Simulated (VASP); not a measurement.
# Cs2LiP (P3m1) in VASP: reference runs

Aim: a first look at Cs2LiP with PBE, on the cell as given.

All numbers are computed with VASP 6.6.1; they aren't measurements. Logs are shortened: lines on timing, memory, paths and dates and some standing lists are left out, and cuts for length are marked.

### Step 1. The crystal as given

The structure is trigonal, space group P3m1 (No. 156). Conventional cell: a = 4.619 Å, b = 4.619 Å, c = 7.279 Å, α = 90.00°, β = 90.00°, γ = 120.00°. Cs (site symmetry 3m) is surrounded by 3 P at 2.81 Å and 1 Li at 2.81 Å. Around Cs (site symmetry 3m) lie 3 Li at 2.78 Å and 1 P at 2.81 Å. Li (site symmetry 3m) has 4 Cs at 2.78 to 2.81 Å as nearest neighbours. P (site symmetry 3m) has 4 Cs at 2.81 Å as nearest neighbours.

The cell was built by a generator and needn't be a form met in nature.

### Step 2. Single point, PBE

INCAR reads:

```
PREC = Accurate
ENCUT = 520
EDIFF = 1E-7
ISMEAR = -1
SIGMA = 0.05
LREAL = False
LASPH = True
NELM = 80
ALGO = Normal
ISIF = 2
LWAVE = False
LCHARG = False
GGA = PE
NBANDS = 21
```

KPOINTS reads:

```
Automatic mesh
0
Gamma
  7 7 4
```

POSCAR reads:

```
Cs2LiP
1.0
    4.6190821800      0.0000000000      0.0000000000
   -2.3095410900      4.0002425100      0.0000000000
    0.0000000000      0.0000000000      7.2787157200
Cs Li P
2 1 1
Direct
    0.3333333300      0.6666666700      0.8827319700
    0.6666666700      0.3333333300      0.3893440100
    0.3333333300      0.6666666700      0.4967400100
    0.6666666700      0.3333333300      0.0031840000
```

Potentials or basis: VASP PAW PBE potentials, release 64 (Cs_sv, Li_sv, P).

On the command line:

```console
$ cat potpaw_PBE.64/Cs_sv/POTCAR potpaw_PBE.64/Li_sv/POTCAR potpaw_PBE.64/P/POTCAR > POTCAR
$ mpirun -np 1 vasp_std > vasp.out
```

OUTCAR:

```text
PREC = Accurate
   ENCUT = 520
   EDIFF = 1E-7
   ISMEAR = -1
   LREAL = False
   LASPH = True
   NELM = 80
   ISIF = 2
   GGA = PE

 ion  position               nearest neighbor table
   1  0.333  0.667  0.883-   4 2.81   4 2.81   4 2.81   3 2.81
   2  0.667  0.333  0.389-   3 2.78   3 2.78   3 2.78   4 2.81
   3  0.333  0.667  0.497-   2 2.78   2 2.78   2 2.78   1 2.81
   4  0.667  0.333  0.003-   1 2.81   1 2.81   1 2.81   2 2.81

  LATTYP: Found a hexagonal cell.
 ALAT       =     4.6190821800
 C/A-ratio  =     1.5757926437

  Lattice vectors:

 A1 = (   4.6190821800,   0.0000000000,   0.0000000000)
 A2 = (  -2.3095410900,   4.0002425100,   0.0000000000)
 A3 = (   0.0000000000,   0.0000000000,   7.2787157200)

Analysis of symmetry for initial positions (statically):
=====================================================================
 Subroutine PRICEL returns:
 Original cell was already a primitive cell.

 Routine SETGRP: Setting up the symmetry group for a
 hexagonal supercell.

 Subroutine GETGRP returns: Found  6 space group operations
 (whereof  6 operations were pure point group operations)
 out of a pool of 24 trial point group operations.

The static configuration has the point symmetry C_3v.

Analysis of symmetry for dynamics (positions and initial velocities):
=====================================================================
 Subroutine PRICEL returns:
 Original cell was already a primitive cell.

 Routine SETGRP: Setting up the symmetry group for a
 hexagonal supercell.

 Subroutine GETGRP returns: Found  6 space group operations
 (whereof  6 operations were pure point group operations)
 out of a pool of 24 trial point group operations.

The dynamic configuration has the point symmetry C_3v.

 Subroutine INISYM returns: Found  6 space group operations
 (whereof  6 operations are pure point group operations),
 and found     1 'primitive' translations

----------------------------------------------------------------------------------------

                                     Primitive cell

  volume of cell :     134.4921

  direct lattice vectors                    reciprocal lattice vectors
     4.619082180  0.000000000  0.000000000     0.216493226  0.124992422  0.000000000
    -2.309541090  4.000242510  0.000000000     0.000000000  0.249984844  0.000000000
     0.000000000  0.000000000  7.278715720     0.000000000  0.000000000  0.137386874

  length of vectors
     4.619082180  4.619082180  7.278715720     0.249984844  0.249984844  0.137386874

  position of ions in fractional coordinates (direct lattice)
     0.333333330  0.666666670  0.882731970
     0.666666670  0.333333330  0.389344010
     0.333333330  0.666666670  0.496740010
     0.666666670  0.333333330  0.003184000

  ion indices of the primitive-cell ions
   primitive index   ion index
                 1           1
                 2           2
                 3           3
                 4           4

----------------------------------------------------------------------------------------

 KPOINTS: Automatic mesh

Automatic generation of k-mesh.
 Grid dimensions read from file:
 generate k-points for:    7    7    4

 Generating k-lattice:

  Cartesian coordinates                     Fractional coordinates (reciprocal lattice)
     0.030927604  0.017856060  0.000000000     0.142857143 -0.000000000  0.000000000
     0.000000000  0.035712121  0.000000000     0.000000000  0.142857143  0.000000000
     0.000000000  0.000000000  0.034346719     0.000000000  0.000000000  0.250000000

  Length of vectors
     0.035712121  0.035712121  0.034346719

  Shift w.r.t. Gamma in fractional coordinates (k-lattice)
     0.000000000  0.000000000  0.000000000

 Subroutine IBZKPT returns following result:
 ===========================================

 Found     28 irreducible k-points:

 Following reciprocal coordinates:
            Coordinates               Weight
  0.000000  0.000000  0.000000      1.000000
  0.142857  0.000000  0.000000      6.000000
  0.285714  0.000000  0.000000      6.000000
  0.428571  0.000000  0.000000      6.000000
  0.142857  0.142857  0.000000      6.000000
  0.285714  0.142857  0.000000     12.000000
[... 16 lines left out ...]
  0.285714  0.000000  0.500000      6.000000
  0.428571  0.000000  0.500000      6.000000
 [... further k-points ...]
   k-points           NKPTS =     28   k-points in BZ     NKDIM =     28   number of bands    NBANDS=     21
   number of dos      NEDOS =    301   number of ions     NIONS =      4
   total plane-waves  NPLWV =  69984
   dimension x,y,z NGX =    36 NGY =   36 NGZ =   54
   dimension x,y,z NGXF=    72 NGYF=   72 NGZF=  108
   ions per type =               2   1   1
   NGX,Y,Z   is equivalent  to a cutoff of  12.96, 12.96, 12.33 a.u.
   NGXF,Y,Z  is equivalent  to a cutoff of  25.91, 25.91, 24.67 a.u.
 SYSTEM =  unknown system
   PREC   = accura    normal or accurate (medium, high low for compatibility)
   ISTART =      0    job   : 0-new  1-cont  2-samecut
   ICHARG =      2    charge: 1-file 2-atom 10-const
   ISPIN  =      1    spin polarized calculation?
   LNONCOLLINEAR =      F non collinear calculations
   LSORBIT =      F    spin-orbit coupling
   LASPH  =      T    aspherical Exc in radial PAW
   ENCUT  =  520.0 eV  38.22 Ry    6.18 a.u.   8.59  8.59 13.53*2*pi/ulx,y,z
   NELM   =     80;   NELMIN=  2; NELMDL= -5     # of ELM steps
   EDIFF  = 0.1E-06   stopping-criterion for ELM
   LREAL  =      F    real-space projection
   EDIFFG = 0.1E-05   stopping-criterion for IOM
   NSW    =      0    number of steps for IOM
   IBRION =     -1    ionic relax: 0-MD 1-quasi-New 2-CG
   NFREE  =      0    steps in history (QN), initial steepest desc. (CG)
   ISIF   =      2    stress and relaxation
   ISYM   =      2    0-nonsym 1-usesym 2-fastsym
   POTIM  = 0.5000    time-step for ionic-motion
   TEBEG  =    0.0;   TEEND  =   0.0 temperature during run
   PSTRESS=    0.0 pullay stress
   NELECT =      26.0000    total number of electrons
   NUPDOWN=      -1.0000    fix difference up-down
   EMIN   =  10.00;   EMAX   =-10.00  energy-range for DOS
   EFERMI =   0.00;   METHOD = LEGACY
   ISMEAR =    -1;   SIGMA  =   0.05  broadening in eV -4-tet -1-fermi 0-gaus
   EFERMI_NEDOS =   21; number of points for ismear=-14 and -15
   IALGO  =     38    algorithm
   IMIX   =      4    mixing-type and parameters
     AMIX     =   0.40;   BMIX     =  1.00
     AMIX_MAG =   1.60;   BMIX_MAG =  1.00
  volume/ion in A,a.u.               =      33.62       226.90
  Fermi-wavevector in a.u.,A,eV,Ry     =   0.946601  1.788817 12.191551  0.896054
  Thomas-Fermi vector in A             =   2.074614
   LORBIT       =      0    0 simple, 1 ext, 2 COOP (PROOUT), +10 PAW based schemes
   GGA     = PE    functional components
   LHFCALC =     F    Hartree Fock is set to
   AEXX    =    0.0000 exact exchange contribution
   IVDW    =     0    specifies the selected vdW correction
   LEPSILON=     F    determine dielectric tensor
   LRPA    =     F    only Hartree local field effects (RPA)
 non-spin polarized calculation
  energy-cutoff  :      520.00
  volume of cell :      134.49
 maximum number of plane-waves:      3652
 NGX is ok and might be reduce to    36
   NGX = 17   NGY = 17   NGZ = 27

 number of electron      25.9999991 magnetization

 Free energy of the ion-electron system (eV)
  ---------------------------------------------------
  ext. energy  EPLUGINS =         0.00000000
  ---------------------------------------------------
  free energy    TOTEN  =        -3.90139882 eV

  energy without entropy =       -3.85495563  energy(sigma->0) =       -3.87817723

 E-fermi :   2.6224     XC(G=0):  -8.1216

 val. band max:        2.6175149434   @ k =   0.2857   0.1429   0.2500
 cond. band min:       2.6286874270   @ k =   0.4286   0.0000   0.0000
 fundamental gap:      0.0111724836
 Fermi energy:         2.6224027662

 k-point     1 :       0.0000    0.0000    0.0000
  band No.  band energies     occupation
      1     -46.9006      2.00000
      2     -20.6350      2.00000
      3     -19.0537      2.00000
      4      -8.2342      2.00000
      5      -7.4920      2.00000
      6      -7.4920      2.00000
[... 13 lines left out ...]
     20       7.1462      0.00000
     21       7.7927      0.00000

 k-point     2 :       0.1429    0.0000    0.0000
  band No.  band energies     occupation
      1     -46.9006      2.00000
      2     -20.6278      2.00000
      3     -19.0399      2.00000
      4      -8.2275      2.00000
      5      -7.6033      2.00000
      6      -7.5239      2.00000
[... 13 lines left out ...]
     20       7.3516      0.00000
     21       7.7654      0.00000

 k-point     3 :       0.2857    0.0000    0.0000
  band No.  band energies     occupation
      1     -46.9005      2.00000
      2     -20.6114      2.00000
      3     -19.0084      2.00000
      4      -8.2523      2.00000
      5      -7.8382      2.00000
      6      -7.5939      2.00000
[... 13 lines left out ...]
     20       7.1131      0.00000
     21       7.9365      0.00000
[... 457 lines left out ...]
 k-point    23 :       0.2857    0.0000    0.5000
  band No.  band energies     occupation
      1     -46.9006      2.00000
      2     -20.6107      2.00000
      3     -19.0097      2.00000
      4      -8.3118      2.00000
      5      -7.8524      2.00000
      6      -7.5867      2.00000
[... 13 lines left out ...]
     20       6.9646      0.00000
     21       7.6884      0.00000

 k-point    24 :       0.4286    0.0000    0.5000
  band No.  band energies     occupation
      1     -46.9005      2.00000
      2     -20.5979      2.00000
      3     -18.9832      2.00000
      4      -8.4745      2.00000
      5      -8.0331      2.00000
      6      -7.6394      2.00000
[... 13 lines left out ...]
     20       7.5311      0.00000
     21       8.0647      0.00000

 [... further k-points ...]

------------------------ aborting loop because EDIFF is reached ----------------------------------------

  FORCE on cell =-STRESS in cart. coord.  units (eV):
  Direction    XX          YY          ZZ          XY          YZ          ZX
  --------------------------------------------------------------------------------------
  -------------------------------------------------------------------------------------
  Total        9.0676088      9.0676088      6.1972589      0.0000000      0.0000000      0.0000000
  in kB      108.0206010    108.0206010     73.8266994      0.0000000      0.0000000      0.0000000
  external PRESSURE =      96.6226338 kB  Pullay stress =       0.0000000 kB

 VOLUME and BASIS-vectors are now :
 -----------------------------------------------------------------------------
  energy-cutoff  :      520.00
  volume of cell :      134.49
      direct lattice vectors                 reciprocal lattice vectors
     4.619082180  0.000000000  0.000000000     0.216493226  0.124992422  0.000000000
    -2.309541090  4.000242510  0.000000000     0.000000000  0.249984844  0.000000000
     0.000000000  0.000000000  7.278715720     0.000000000  0.000000000  0.137386874

 POSITION                                       TOTAL-FORCE (eV/Angst)
 -----------------------------------------------------------------------------------
     -0.00000      2.66683      6.42516         0.000000     -0.000000     -1.459938
      2.30954      1.33341      2.83392         0.000000      0.000000      0.758739
     -0.00000      2.66683      3.61563        -0.000000     -0.000000      0.412477
      2.30954      1.33341      0.02318        -0.000000      0.000000      0.288723
 -----------------------------------------------------------------------------------
    total drift:                                0.000003     -0.000002      0.000240

  FREE ENERGIE OF THE ION-ELECTRON SYSTEM (eV)
  ---------------------------------------------------
  free  energy   TOTEN  =        -3.9013988188 eV

  energy  without entropy=       -3.8549556321  energy(sigma->0) =       -3.87817723
```

It took 37 s on 1 thread of Intel Xeon 6975P-C (Granite Rapids), shared host; peak memory 0.27 GiB.

What came out:

| Item | Value |
| --- | --- |
| Free energy | -3.9014 eV |
| Largest force | 1.460 eV/Å |
| Band gap on the k mesh | none (metal or under the smearing width) |

Forces in eV/Å, atoms in the order of the input:
```
Cs   0.000  0.000 -1.460
Cs   0.000  0.000  0.759
Li   0.000  0.000  0.412
P    0.000  0.000  0.289
```

Levels at points of the mesh, in eV from the Fermi level:
```csv
k point,band 9,band 10,band 11,band 12,band 13,band 14,band 15,band 16,band 17,band 18
"(0.00, 0.00, 0.00)",-8.54,-7.57,-1.43,-0.70,-0.70,-0.47,1.31,1.31,1.70,3.55
"(0.00, 0.00, 0.50)",-8.54,-7.22,-1.44,-0.70,-0.70,-0.67,1.08,1.16,1.16,4.62
```

Caveat: the cutoff is under 1.25 times the usual one of these potentials, so pressure, stress and relaxed cells hold a basis-set (Pulay) error; forces of over 1 eV/Å show positions far from the minimum, so gaps and moduli don't describe the material at rest.
